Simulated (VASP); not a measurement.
```
VN
1.0
    0.00000     2.00641     2.00641
    2.00641     0.00000     2.00641
    2.00641     2.00641     0.00000
V N
1 1
Direct
  0.00000   0.00000   0.00000
  0.50000   0.50000   0.50000
```

Computed with SCAN meta-GGA, VASP's PBE PAW potentials (set 64) (plane waves; VASP). Settings: 520 eV cut-off, 15×15×15 Γ-centred mesh, first-order Methfessel-Paxton smearing of 0.10 eV, potentials V_sv N.

Question: Give the stress tensor in GPa (positive for a compressed cell).

Answer: 
```
23.80   0.00   0.00
 0.00  23.80   0.00
 0.00   0.00  23.80
```
The pressure is its mean diagonal, 23.80 GPa.

The compound is VN in the rock salt structure, which distorts at low temperature. This cell is one point of a volume scan, at 0.94 of the reference volume. The run is not spin-polarised, so no magnetic state was tried. VASP warned that the highest band is occupied, so more bands are needed.
